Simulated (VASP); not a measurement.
# Band-edge properties of SbP (Pm-3m), part 3 of 3

Aim: the gap of SbP, the masses at its band edges and their response to strain. The cell is generated by rule, not measured, and may not be a known phase.

VASP 6.6.1, plane waves and PAW; the level of theory is named at each step.

Still holding for the runs below: The k-mesh is coarse for a metal.

So far. Step 3 (Bands on a dense mesh): At 6.4 GPa the cell is away from the equilibrium volume of this level: left free, it would expand. Step 5 (Orbitals for bands with HSE06): The run ends at a pressure of 13.67 GPa.

The structure was built from a prototype and need not be the compound's stable phase.

## 6. Bands with HSE06

This step: HSE06; plane waves and PAW (Sb, P); invented cell (VASP 6.6.1).

A quarter of screened exact exchange corrects much of the semilocal gap error; its cost forces a coarser mesh.

The input, INCAR:

```
SYSTEM = SbP
PREC = Accurate
ENCUT = 400
EDIFF = 1E-06
NELM = 100
ISMEAR = 0
SIGMA = 0.02
LREAL = .FALSE.
ALGO = Normal
LHFCALC = .TRUE.
AEXX = 0.25
GGA = PE
HFSCREEN = 0.2
LASPH = .TRUE.
NBANDS = 11
PRECFOCK = Fast
LORBIT = 11
LWAVE = .FALSE.
LCHARG = .FALSE.
KPAR = 4
ISIF = 2
```

The input, POSCAR:

```
SbP
1.0
    3.3342000000      0.0000000000      0.0000000000
    0.0000000000      3.3342000000      0.0000000000
    0.0000000000      0.0000000000      3.3342000000
Sb P
1 1
Direct
    0.0000000000      0.0000000000      0.0000000000
    0.5000000000      0.5000000000      0.5000000000
```

The input, KPOINTS:

```
Automatic mesh
0
Gamma
4 4 4
0 0 0
```

The input, KPOINTS_OPT:

```
Line mode
8
Line-mode
Reciprocal
  0.00000000   0.00000000   0.00000000 GAMMA
  0.00000000   0.50000000   0.00000000 X

  0.00000000   0.50000000   0.00000000 X
  0.50000000   0.50000000   0.00000000 M

  0.50000000   0.50000000   0.00000000 M
  0.00000000   0.00000000   0.00000000 GAMMA

  0.00000000   0.00000000   0.00000000 GAMMA
  0.50000000   0.50000000   0.50000000 R

  0.50000000   0.50000000   0.50000000 R
  0.00000000   0.50000000   0.00000000 X

  0.50000000   0.50000000   0.00000000 M
  0.50000000   0.50000000   0.50000000 R
```

PAW data sets: Sb and P (PBE family, release 64).

The WAVECAR or CHGCAR of an earlier step is read.

Run with:

```
> mpirun -np 4 vasp_std
```

The log of the run:

```text
[banner, memory and clock lines left out]
running    4 mpi-ranks, on    1 nodes
 distrk:  each k-point on    1 cores,    4 groups
 distr:  one band on    1 cores,    1 groups

 POSCAR found type information on POSCAR SbP
 POSCAR found :  2 types and       2 ions
 LDA part: xc-table for (Slater+PW92), standard interpolation
 found WAVECAR, reading the header
 POSCAR, INCAR and KPOINTS ok, starting setup
 FFT: planning ... GRIDC
 FFT: planning ... GRID_SOFT
 FFT: planning ... GRID
 reading WAVECAR
 the WAVECAR file was read successfully
 initial charge from wavefunction
 entering main loop
       N       E                     dE             d eps       ncg     rms          rms(c)
DAV:   1    -0.101299820457E+02   -0.10130E+02   -0.15915E+00   220   0.767E+00    0.147E+01
DAV:   2    -0.101332938225E+02   -0.33118E-02   -0.10043E-02   235   0.872E-01    0.937E+00
DAV:   3    -0.101317529254E+02    0.15409E-02   -0.14794E-03   226   0.220E-01    0.566E+00
DAV:   4    -0.101313511214E+02    0.40180E-03   -0.48225E-04   229   0.123E-01    0.339E+00
DAV:   5    -0.101312515285E+02    0.99593E-04   -0.12729E-04   226   0.651E-02    0.202E+00
DAV:   6    -0.101312595435E+02   -0.80150E-05   -0.39980E-05   232   0.355E-02    0.120E+00
DAV:   7    -0.101313746635E+02   -0.11512E-03   -0.12045E-05   226   0.195E-02    0.714E-01
DAV:   8    -0.101318241220E+02   -0.44946E-03   -0.77023E-06   235   0.131E-02    0.425E-01
DAV:   9    -0.101332481399E+02   -0.14240E-02   -0.38110E-05   255   0.189E-02    0.254E-01
DAV:  10    -0.101344394114E+02   -0.11913E-02   -0.91439E-05   258   0.231E-02    0.151E-01
DAV:  11    -0.101344951759E+02   -0.55764E-04   -0.83163E-05   236   0.142E-02    0.884E-02
DAV:  12    -0.101344800180E+02    0.15158E-04   -0.10024E-04   162   0.901E-03    0.526E-02
DAV:  13    -0.101344602728E+02    0.19745E-04   -0.12719E-04   169   0.881E-03    0.312E-02
DAV:  14    -0.101344327710E+02    0.27502E-04   -0.15616E-04   159   0.816E-03    0.185E-02
DAV:  15    -0.101343940312E+02    0.38740E-04   -0.18351E-04   152   0.823E-03    0.113E-02
DAV:  16    -0.101343418969E+02    0.52134E-04   -0.20378E-04   164   0.829E-03    0.750E-03
DAV:  17    -0.101342748765E+02    0.67020E-04   -0.21287E-04   164   0.856E-03    0.600E-03
DAV:  18    -0.101341930902E+02    0.81786E-04   -0.20844E-04   158   0.860E-03    0.560E-03
DAV:  19    -0.101340989772E+02    0.94113E-04   -0.19178E-04   161   0.844E-03    0.544E-03
DAV:  20    -0.101339966255E+02    0.10235E-03   -0.16629E-04   128   0.779E-03    0.519E-03
DAV:  21    -0.101338910619E+02    0.10556E-03   -0.13737E-04   150   0.728E-03    0.473E-03
DAV:  22    -0.101337868342E+02    0.10423E-03   -0.10867E-04   122   0.633E-03    0.415E-03
DAV:  23    -0.101336878904E+02    0.98944E-04   -0.83296E-05   125   0.552E-03    0.348E-03
DAV:  24    -0.101335967134E+02    0.91177E-04   -0.62307E-05   128   0.471E-03    0.281E-03
DAV:  25    -0.101335147154E+02    0.81998E-04   -0.45782E-05   119   0.391E-03    0.220E-03
DAV:  26    -0.101334422939E+02    0.72421E-04   -0.33233E-05   119   0.323E-03    0.167E-03
DAV:  27    -0.101333792350E+02    0.63059E-04   -0.23923E-05   116   0.264E-03    0.124E-03
DAV:  28    -0.101333248905E+02    0.54344E-04   -0.17120E-05   122   0.213E-03    0.930E-04
DAV:  29    -0.101332784282E+02    0.46462E-04   -0.12202E-05   119   0.172E-03    0.718E-04
DAV:  30    -0.101332389320E+02    0.39496E-04   -0.86688E-06   116   0.138E-03    0.588E-04
[...]
DAV:  41    -0.101330597581E+02    0.58860E-05   -0.18502E-07   116   0.273E-04    0.960E-05
DAV:  42    -0.101330548098E+02    0.49483E-05   -0.13031E-07   119   0.188E-04    0.108E-04
DAV:  43    -0.101330506489E+02    0.41609E-05   -0.91734E-08   119   0.203E-04    0.866E-05
DAV:  44    -0.101330471502E+02    0.34987E-05   -0.64500E-08   116   0.173E-04    0.721E-05
DAV:  45    -0.101330442073E+02    0.29429E-05   -0.45395E-08   116   0.169E-04    0.579E-05
DAV:  46    -0.101330417339E+02    0.24734E-05   -0.31926E-08   116   0.161E-04    0.449E-05
DAV:  47    -0.101330396568E+02    0.20771E-05   -0.22468E-08   119   0.153E-04    0.372E-05
DAV:  48    -0.101330379098E+02    0.17470E-05   -0.15811E-08   119   0.151E-04    0.303E-05
DAV:  49    -0.101330364429E+02    0.14669E-05   -0.11127E-08   116   0.147E-04    0.256E-05
DAV:  50    -0.101330352113E+02    0.12317E-05   -0.78787E-09   116   0.146E-04    0.311E-05
DAV:  51    -0.101330341762E+02    0.10351E-05   -0.55386E-09   116   0.160E-04    0.227E-05
DAV:  52    -0.101330333067E+02    0.86950E-06   -0.39231E-09   119   0.153E-04
   1 F= -.10133033E+02 E0= -.10133033E+02  d E =-.912033E-07
 Start KPOINTS_OPT (optional k-point list driver)
k-point batch [1-10\48]
       N       E                     dE             ncg
DAV:   1     0.790838265852E+03   -0.69442E+03      220
DAV:   2     0.478196416759E+03   -0.31264E+03      269
DAV:   3     0.449014801546E+03   -0.29182E+02      258
DAV:   4     0.448405961716E+03   -0.60884E+00      283
DAV:   5     0.448399854604E+03   -0.61071E-02      253
DAV:   6     0.448399791691E+03   -0.62914E-04      283
DAV:   7     0.448399790923E+03   -0.76741E-06      227
[...]
k-point batch [41-48\48]
       N       E                     dE             ncg
DAV:   1     0.936623829202E+03   -0.27670E+04      176
DAV:   2     0.721885115372E+03   -0.21474E+03      217
DAV:   3     0.708299940333E+03   -0.13585E+02      225
DAV:   4     0.708078234830E+03   -0.22171E+00      217
DAV:   5     0.708076141173E+03   -0.20937E-02      206
DAV:   6     0.708076123046E+03   -0.18127E-04      206
DAV:   7     0.708076122458E+03   -0.58777E-06      152
```

Run time: 4.6 min. Hardware: 4 MPI ranks of AMD EPYC 7571, shared host; peak memory 0.81 GiB.

OUTCAR, selected parts (step 6):

```text
   k-points           NKPTS =     10   k-points in BZ     NKDIM =     64   number of bands    NBANDS=     11

   NELECT =      10.0000    total number of electrons

  exchange ACFDT corr.  =         0.00000000  see jH, gK, PRB 81, 115126

 E-fermi :  10.2439

 k-point     1 :       0.0000    0.0000    0.0000
  band No.  band energies     occupation
      1      -6.6033      2.00000
      2       5.1343      2.00000
      3       7.2895      2.00000
      4       7.3108      2.00000
      5       7.3321      2.00000
      6      13.4684      0.00000
      7      13.4685      0.00000
      8      18.3041      0.00000
      9      18.3126      0.00000
     10      18.3209      0.00000
    ...

  Total        2.2954867      2.2954867      2.2954867     -0.0000000      0.0000000     -0.0000000
  in kB       99.2225601     99.2225601     99.2225601     -0.0000000      0.0000000     -0.0000000
  external PRESSURE =      99.2225601 kB  Pullay stress =       0.0000000 kB

 POSITION                                       TOTAL-FORCE (eV/Angst)
 -----------------------------------------------------------------------------------
      0.00000      0.00000      0.00000         0.000000      0.000000      0.000000
      1.66710      1.66710      1.66710         0.000000      0.000000      0.000000
 -----------------------------------------------------------------------------------
    total drift:                                0.000037      0.000043     -0.000017

  FREE ENERGIE OF THE ION-ELECTRON SYSTEM (eV)
  ---------------------------------------------------
  free  energy   TOTEN  =       -10.1330333067 eV

  energy  without entropy=      -10.1330332155  energy(sigma->0) =      -10.13303326

[... 7 parts as in an earlier step ...]

[... 9 further parts left out ...]
```

The k-mesh is coarse for exact exchange; levels may shift by about 0.1 eV on a finer one.

This step gave:

```yaml
scf_cycles: 52
free_energy_toten: -10.13 eV
fermi_energy: 10.24 eV
pressure: 9.922 GPa
```

The electronic bands at the labelled points (eV, zero at the Fermi level; # counts the bands kept):

```csv
point,#1,#2,#3,#4,#5,#6,#7,#8
Γ,-5.11,-2.95,-2.93,-2.91,3.22,3.22,8.06,8.07
0.43 of the way,-8.18,-2.25,-2.21,-1.88,3.78,5.15,5.73,5.76
X,-12.84,-0.06,0.06,0.56,1.37,1.95,1.95,5.63
0.57 of the way,-11.65,-5.55,-4.80,0.57,3.17,3.79,4.56,8.72
M,-9.84,-8.01,-8.01,1.02,4.57,5.36,5.37,7.44
0.57 of the way,-8.41,-5.67,-1.58,0.58,1.49,5.17,6.38,6.42
Γ,-5.11,-2.95,-2.93,-2.91,3.22,3.22,8.06,8.07
0.57 of the way,-8.95,-5.39,-5.36,-1.97,1.08,1.08,5.11,10.13
R,-7.33,-4.23,-4.22,-4.21,-3.86,-3.86,-3.86,16.84
0.43 of the way,-10.45,-5.29,-4.30,-3.12,-2.38,2.19,3.19,11.11
X,-12.84,-0.06,0.06,0.56,1.37,1.95,1.95,5.63
jump to M,-9.84,-8.01,-8.01,1.02,4.57,5.36,5.37,7.44
0.43 of the way,-9.20,-7.27,-7.27,-1.47,0.57,1.39,1.40,10.87
R,-7.33,-4.23,-4.22,-4.21,-3.86,-3.86,-3.86,16.84
```

Of the projections kept (Sb, P), the largest for each band there; the rest of the weight can lie on other orbitals:

```csv
point,#1,#2,#3,#4,#5,#6,#7,#8
Γ,Sb 0.51,P 0.57,P 0.57,P 0.57,Sb 1.00,Sb 1.00,Sb 0.60,Sb 0.60
X,Sb 0.88,P 0.93,P 0.93,Sb 0.57,P 0.53,Sb 1.00,Sb 1.00,-
M,Sb 1.00,Sb 0.56,Sb 0.56,P 1.00,Sb 1.00,Sb 0.51,Sb 0.51,P 0.54
Γ,Sb 0.51,P 0.57,P 0.57,P 0.57,Sb 1.00,Sb 1.00,Sb 0.60,Sb 0.60
R,Sb 1.00,P 0.90,P 0.90,P 0.90,Sb 1.00,Sb 1.00,Sb 1.00,Sb 0.71
X,Sb 0.88,P 0.93,P 0.93,Sb 0.57,P 0.53,Sb 1.00,Sb 1.00,-
```

The electronic bands as a text plot (rows in eV, shown from -8.0 to 4.6 only):

```
    4.3 |    *     *******  *  *       **                 *
    3.8 | * *     * **    **    ** ****             ***** *
    3.3 |***  *    **     **      *    **          *
    2.7 |        * *                                       *
    2.2 |      * **         *              *       *   **  *
    1.7 |       **           **                          *
    1.2 |       *     ***            **  **            ***  *
    0.6 |       *   **   *   **        **        **      ** *
    0.1 |      *****      **                     **   *  *   *
   -0.4 |      *            *  *                       **  *
   -0.9 |     *                            ***               *
   -1.4 |    *   **         ***    **               *****   * *
   -2.0 |   **                  **       **     *     *
   -2.5 | ***     *            *            **     ***       **
   -3.0 |**        *            ***              ******        *
   -3.5 |                       ** **           ***           **
   -4.1 |          *      **         **    *  ***  *           **
   -4.6 |           *          *                    **
   -5.1 |*                        *    *******  ****           *
   -5.6 | *         *        **          ***     **
   -6.2 |            *          ** **                         *
   -6.7 |  *         *   *  *                                *
   -7.2 |             *   **   *              **            *   *
   -7.7 |             *  *           **         *         **   *
         Γ      X      M          Γ            R        X|M     R
```

## 7. Outcome

```
gap, PBEsol                            : none
gap with spin-orbit coupling           : none
gap, HSE06 without spin-orbit coupling : none
```

In words: At this level the bands overlap or touch. Masses were not obtained, since there is no gap at this level. The strain response was not obtained, since there is no gap at this level.

[Lines on the potential files, build, host, timing and source positions are cut from VASP's logs without a mark.]

[Logs are printed without paths, hosts, clocks, repeated set-up lines and the standing remarks that a program may print on its own settings, such as how far it seeks lower states.]

[Hosts, paths, dates, database ids (printed as entryN), source tags and the programs' standing remarks are cut or masked in the printed files.]

[In band tables of VASP the shares of atoms and orbitals are scaled to a sum of 1 inside the atoms' spheres.]
